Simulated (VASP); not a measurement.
Calculation: PBE GGA, VASP's PBE PAW potentials (set 64) (plane waves; VASP).

A VASP calculation is set up with these files.

### INCAR
```
SYSTEM = Co2Si
PREC = Accurate; ENCUT = 400; LREAL = .False.
LASPH = .True.
EDIFF = 1E-7; NELM = 100; ALGO = Normal
LMAXMIX = 4
ISMEAR = -5
GGA = PE
MAGMOM = ...
ISPIN = 2
ISIF = 2
LWAVE = .False.; LCHARG = .True.; LORBIT = 11
NEDOS = 601
LEFG = .True.
```

### KPOINTS
```
Automatic
0
Gamma
  9 7 5
0 0 0
```

**POSCAR**
```
Co2Si
1.0
  3.7105003392   0.0000000000   0.0000000000
  0.0000000000   4.8739784759   0.0000000000
  0.0000000000   0.0000000000   7.0333021083
Co Si
8 4
Cart
  0.9276250848   2.6142706666   5.5028109045
  0.9276250848   0.1772814287   5.0471422579
  2.7828752544   2.2597078093   1.5304912038
  2.7828752544   4.6966970472   1.9861598504
  0.9276250848   0.8471526920   0.4563654661
  0.9276250848   3.2841419300   3.0602855880
  2.7828752544   4.0268257839   6.5769366422
  2.7828752544   1.5898365459   3.9730165203
  0.9276250848   3.4263175568   0.7426620658
  0.9276250848   0.9893283189   2.7739889883
  2.7828752544   1.4476609191   6.2906400425
  2.7828752544   3.8846501570   4.2593131200
```

POTCAR, in this order: Co Si (PBE.64 set). Program: vasp_std.

The resulting files:

### OUTCAR
```
 ion  position               nearest neighbor table
   1  0.250  0.536  0.782-  11 2.33  11 2.33   9 2.41   2 2.48   2 2.48   6 2.53   7 2.57   7 2.57
                            12 2.57  12 2.57   8 2.61   8 2.61   5 2.66
   2  0.250  0.036  0.718-  12 2.33  12 2.33  10 2.41   1 2.48   1 2.48   5 2.53   8 2.57   8 2.57
                            11 2.57  11 2.57   7 2.61   7 2.61   6 2.66
   3  0.750  0.464  0.218-   9 2.33   9 2.33  11 2.41   4 2.48   4 2.48   8 2.53   5 2.57   5 2.57
                            10 2.57  10 2.57   6 2.61   6 2.61   7 2.66
   4  0.750  0.964  0.282-  10 2.33  10 2.33  12 2.41   3 2.48   3 2.48   7 2.53   6 2.57   6 2.57
                             9 2.57   9 2.57   5 2.61   5 2.61   8 2.66
   5  0.250  0.174  0.065-  11 2.29  11 2.29   9 2.31  10 2.32   2 2.53   3 2.57   3 2.57   9 2.60
                             4 2.61   4 2.61   1 2.66   7 2.67   7 2.67
   6  0.250  0.674  0.435-  12 2.29  12 2.29  10 2.31   9 2.32   1 2.53   4 2.57   4 2.57  10 2.60
                             3 2.61   3 2.61   2 2.66   8 2.67   8 2.67
   7  0.750  0.826  0.935-   9 2.29   9 2.29  11 2.31  12 2.32   4 2.53   1 2.57   1 2.57  11 2.60
                             2 2.61   2 2.61   3 2.66   5 2.67   5 2.67
   8  0.750  0.326  0.565-  10 2.29  10 2.29  12 2.31  11 2.32   3 2.53   2 2.57   2 2.57  12 2.60
                             1 2.61   1 2.61   4 2.66   6 2.67   6 2.67
   9  0.250  0.703  0.106-   7 2.29   7 2.29   5 2.31   6 2.32   3 2.33   3 2.33   1 2.41   4 2.57
                             4 2.57   5 2.60  11 3.09  11 3.09
  10  0.250  0.203  0.394-   8 2.29   8 2.29   6 2.31   5 2.32   4 2.33   4 2.33   2 2.41   3 2.57
                             3 2.57   6 2.60  12 3.09  12 3.09
  11  0.750  0.297  0.894-   5 2.29   5 2.29   7 2.31   8 2.32   1 2.33   1 2.33   3 2.41   2 2.57
                             2 2.57   7 2.60   9 3.09   9 3.09
  12  0.750  0.797  0.606-   6 2.29   6 2.29   8 2.31   7 2.32   2 2.33   2 2.33   4 2.41   1 2.57
                             1 2.57   8 2.60  10 3.09  10 3.09
  LATTYP: Found a simple orthorhombic cell.
 ALAT       =     3.7105003392
 B/A-ratio  =     1.3135636788
 C/A-ratio  =     1.8955131291
 Subroutine PRICEL returns:
 Original cell was already a primitive cell.
 Subroutine GETGRP returns: Found  8 space group operations
The static configuration has the point symmetry S_2 .
 The point group associated with its full space group is D_2h.
The dynamic configuration has the point symmetry S_2 .
The overall configuration has the point symmetry S_2 .
 Subroutine INISYM returns: Found  8 space group operations
 Subroutine IBZKPT returns following result:
 Found     60 irreducible k-points:

...
```

File OSZICAR:
```
       N       E                     dE             d eps       ncg     rms          rms(c)
DAV:   1     0.614112611965E+03    0.61411E+03   -0.31150E+04 12720   0.167E+03
DAV:   2    -0.281879602046E+02   -0.64230E+03   -0.62627E+03 12720   0.402E+02
DAV:   3    -0.913604431067E+02   -0.63172E+02   -0.57998E+02 13665   0.151E+02
DAV:   4    -0.956917904367E+02   -0.43313E+01   -0.42251E+01 15961   0.391E+01
DAV:   5    -0.958464007276E+02   -0.15461E+00   -0.15424E+00 17371   0.677E+00    0.359E+01
DAV:   6    -0.989154455996E+02   -0.30690E+01   -0.29252E+02 16727   0.150E+02    0.348E+01
DAV:   7    -0.894090318317E+02    0.95064E+01   -0.11526E+02 17345   0.158E+02    0.317E+01
DAV:   8    -0.838947003939E+02    0.55143E+01   -0.42538E+01 16938   0.986E+01    0.104E+01
DAV:   9    -0.836550846242E+02    0.23962E+00   -0.60325E+00 15391   0.321E+01    0.493E+00
DAV:  10    -0.834222642164E+02    0.23282E+00   -0.14404E+00 15045   0.133E+01    0.203E+00
DAV:  11    -0.834107671261E+02    0.11497E-01   -0.18782E-01 18396   0.433E+00    0.113E+00
DAV:  12    -0.834243919686E+02   -0.13625E-01   -0.37452E-02 18383   0.204E+00    0.834E-01
DAV:  13    -0.834353322242E+02   -0.10940E-01   -0.30083E-02 19585   0.142E+00    0.502E-01
DAV:  14    -0.834385854505E+02   -0.32532E-02   -0.77568E-03 18230   0.105E+00    0.282E-01
DAV:  15    -0.834402326302E+02   -0.16472E-02   -0.31047E-03 19584   0.525E-01    0.118E-01
DAV:  16    -0.834405609987E+02   -0.32837E-03   -0.82581E-04 17092   0.234E-01    0.690E-02
DAV:  17    -0.834406928046E+02   -0.13181E-03   -0.23905E-04 18531   0.112E-01    0.329E-02
DAV:  18    -0.834406827122E+02    0.10092E-04   -0.41081E-05 13500   0.677E-02    0.140E-02
DAV:  19    -0.834406832406E+02   -0.52832E-06   -0.25627E-06 18234   0.141E-02    0.755E-03
DAV:  20    -0.834406876670E+02   -0.44264E-05   -0.36539E-07  9936   0.549E-03    0.450E-03
DAV:  21    -0.834406875186E+02    0.14840E-06   -0.46918E-07 11103   0.662E-03    0.146E-03
DAV:  22    -0.834406886836E+02   -0.11650E-05   -0.17911E-07  8244   0.302E-03    0.520E-04
DAV:  23    -0.834406891816E+02   -0.49805E-06   -0.37163E-08  7175   0.107E-03    0.278E-04
DAV:  24    -0.834406892106E+02   -0.28938E-07   -0.83828E-09  7110   0.694E-04
   1 F= -.83440689E+02 E0= -.83440689E+02  d E =0.000000E+00  mag=     2.1498
```

### OUTCAR
```
------------------------ aborting loop because EDIFF is reached ----------------------------------------
  FORCE on cell =-STRESS in cart. coord.  units (eV):
  Direction    XX          YY          ZZ          XY          YZ          ZX
  --------------------------------------------------------------------------------------
  Total       -0.0104829      0.0112665      0.0017320      0.0000000      0.0000000      0.0000000
  in kB       -0.1320428      0.1419138      0.0218168      0.0000000      0.0000000      0.0000000
  external PRESSURE =       0.0105626 kB  Pullay stress =       0.0000000 kB
  volume of cell :      127.20
      direct lattice vectors                 reciprocal lattice vectors
     3.710500339  0.000000000  0.000000000     0.269505433  0.000000000  0.000000000
     0.000000000  4.873978476  0.000000000     0.000000000  0.205171197  0.000000000
     0.000000000  0.000000000  7.033302108     0.000000000  0.000000000  0.142180726
 POSITION                                       TOTAL-FORCE (eV/Angst)
 -----------------------------------------------------------------------------------
      0.92763      2.61427      5.50281         0.000000      0.009226     -0.015591
      0.92763      0.17728      5.04714         0.000000      0.009226      0.015591
      2.78288      2.25971      1.53049        -0.000000     -0.009226      0.015591
      2.78288      4.69670      1.98616         0.000000     -0.009226     -0.015591
      0.92763      0.84715      0.45637         0.000000      0.006072      0.003447
      0.92763      3.28414      3.06029        -0.000000      0.006072     -0.003447
      2.78288      4.02683      6.57694        -0.000000     -0.006072     -0.003447
      2.78288      1.58984      3.97302        -0.000000     -0.006072      0.003447
      0.92763      3.42632      0.74266        -0.000000     -0.009330     -0.001327
      0.92763      0.98933      2.77399        -0.000000     -0.009330      0.001327
      2.78288      1.44766      6.29064        -0.000000      0.009330      0.001327
      2.78288      3.88465      4.25931        -0.000000      0.009330     -0.001327
 -----------------------------------------------------------------------------------
    total drift:                                0.000000     -0.000000      0.000000
  FREE ENERGIE OF THE ION-ELECTRON SYSTEM (eV)
  ---------------------------------------------------
  free  energy   TOTEN  =       -83.4406892106 eV

  energy  without entropy=      -83.4406892106  energy(sigma->0) =      -83.44068921

 total charge

# of ion       s       p       d       tot
------------------------------------------
    1        0.440   0.564   7.446   8.449
    2        0.440   0.564   7.446   8.449
    3        0.440   0.564   7.446   8.449
    4        0.440   0.564   7.446   8.449
    5        0.459   0.592   7.500   8.551
    6        0.459   0.592   7.500   8.551
    7        0.459   0.592   7.500   8.551
    8        0.459   0.592   7.500   8.551
    9        0.732   0.910   0.000   1.641
   10        0.732   0.910   0.000   1.641
   11        0.732   0.910   0.000   1.641
   12        0.732   0.910   0.000   1.641
--------------------------------------------------
tot          6.519   8.261  59.785  74.566

 magnetization (x)

# of ion       s       p       d       tot
------------------------------------------
    1       -0.001  -0.007   0.387   0.379
    2       -0.001  -0.007   0.387   0.379
    3       -0.001  -0.007   0.387   0.379
    4       -0.001  -0.007   0.387   0.379
    5       -0.004  -0.011   0.220   0.206
    6       -0.004  -0.011   0.220   0.206
    7       -0.004  -0.011   0.220   0.206
    8       -0.004  -0.011   0.220   0.206
    9       -0.003  -0.014   0.000  -0.016
   10       -0.003  -0.014   0.000  -0.016
   11       -0.003  -0.014   0.000  -0.016
   12       -0.003  -0.014   0.000  -0.016
--------------------------------------------------
tot         -0.028  -0.124   2.429   2.277

 Electric field gradients after diagonalization (V/A^2)
 (convention: |V_zz| > |V_xx| > |V_yy|)
----------------------------------------------------------------------
 ion       V_xx      V_yy      V_zz     asymmetry (V_yy - V_xx)/ V_zz
----------------------------------------------------------------------
   1     -10.078    -0.685    10.763       0.873
   2     -10.078    -0.685    10.763       0.873
   3     -10.078    -0.685    10.763       0.873
   4     -10.078    -0.685    10.763       0.873
   5     -10.473    -6.946    17.419       0.202
   6     -10.473    -6.946    17.419       0.202
   7     -10.473    -6.946    17.419       0.202
   8     -10.473    -6.946    17.419       0.202
   9     -18.016   -12.884    30.900       0.166
  10     -18.016   -12.884    30.900       0.166
  11     -18.016   -12.884    30.900       0.166
  12     -18.016   -12.884    30.900       0.166
```
(Selected blocks of OUTCAR.)

OUTCAR:
```
 val. band max:       11.6253506569   @ k =   0.1111   0.0000   0.4000

 cond. band min:      11.5113589300   @ k =   0.0000   0.0000   0.0000


 Fermi energy:        11.6028042276

 spin component 1

 k-point     1 :       0.0000    0.0000    0.0000
  band No.  band energies     occupation
      1      -0.7063      1.00000
      2       1.7420      1.00000
      3       2.0734      1.00000
      4       3.9612      1.00000
      5       5.5108      1.00000
      6       5.7381      1.00000
      7       6.6543      1.00000
      8       6.7892      1.00000
      9       7.0915      1.00000
     10       7.4465      1.00000
     11       7.5307      1.00000
     12       7.6915      1.00000
     13       7.9005      1.00000
     14       8.0118      1.00000
     15       8.1049      1.00000
     16       8.1833      1.00000
     17       8.3766      1.00000
     18       8.5617      1.00000
     19       8.6899      1.00000
     20       8.8006      1.00000
     21       8.9896      1.00000
     22       9.0062      1.00000
     23       9.3181      1.00000
     24       9.4482      1.00000
     25       9.8218      1.00000
     26       9.8363      1.00000
     27       9.9126      1.00000
     28       9.9784      1.00000
     29      10.1154      1.00000
     30      10.1329      1.00000
     31      10.2913      1.00000
     32      10.4242      1.00000
     33      10.4841      1.00000
     34      10.5297      1.00000
     35      10.5326      1.00000
     36      10.6845      1.00000
     37      10.7881      1.00000
     38      10.7929      1.00000
     39      10.8472      1.00000
     40      11.1468      1.00000
     41      11.1476      1.00000
     42      11.1779      1.00000
     43      11.3080      1.00000
     44      11.3882      1.00000
     45      11.4793      1.00000
     46      11.5114      0.48359
     47      11.9479      0.00000
     48      12.3331      0.00000
     49      13.1986      0.00000
...
```

For a metal the tetrahedron method with Blöchl corrections gives inexact stress and forces.

The compound is Co2Si in the sg62 structure. It was relaxed first. The run started spin-polarised and ended ferromagnetic.
